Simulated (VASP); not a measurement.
VASP runs on La (atoms displaced from the space group 194 structure) share one base input (PBE GGA, plane waves, VASP's PBE PAW potentials (set 64)) and change the settings named in each case.

File POSCAR:
```
La
1
    3.7609530000     0.0000000000     0.0000000000
   -1.8804760000     3.2570800000     0.0000000000
    0.0000000000     0.0000000000     6.1062600000
La
2
Direct
  0.3360250000   0.6530290000   0.2570780000
  0.6639750000   0.3469710000   0.7429220000
```

INCAR:
```
SYSTEM = La
PREC = Accurate
ENCUT = 300
EDIFF = 1E-6
NELM = 100
ALGO = Normal
LREAL = .FALSE.
LASPH = .TRUE.
ISMEAR = -1
SIGMA = 0.1
GGA = PE
LMAXMIX = 6
LWAVE = .FALSE.
LCHARG = .FALSE.
ISIF = 2
```

File KPOINTS:
```
Automatic mesh
0
Gamma
10 10 5
0 0 0
```

POTCAR, in this order: La (PBE.64 set). Program: vasp_std.

```
change                                      E(σ→0) (eV/atom)  pressure (GPa)  largest force (eV/Å)  −TS (eV)
------------------------------------------  ----------------  --------------  --------------------  --------
base run                                             -4.8456            0.20                 0.133   -0.1274
SIGMA = 0.03, KPOINTS 7×7×4 Γ-centred mesh           -4.8308            0.19                 0.050   -0.0212
KPOINTS 20×20×11 Γ-centred mesh                      -4.8480            0.17                 0.134   -0.1255
ENCUT = 525                                          -4.8508               …                 0.133   -0.1274
NBANDS = 75                                          -4.8456            0.20                 0.133   -0.1274
IVDW = 11                                            -5.1756           -1.60                 0.135   -0.1274
SIGMA = 0.15                                         -4.8478            0.31                 0.140   -0.2741
```

**Question.** Some entries are withheld; supply them.

**Answer.** 
- ENCUT = 525, pressure (GPa): 0.35

Energies of different potentials or functionals have different zeros.

Left out are runs that ran out of time, are held back, or changed the cell or the kind of run, fixed moments of cells without a moment, rows past the twelfth, gaps on odd meshes, pressures of charged cells and columns that move by less than the noise.

The structure was generated: La was put into an ordered model structure, which need not be its known phase. The cell was not relaxed at this level, its atoms were moved at random.
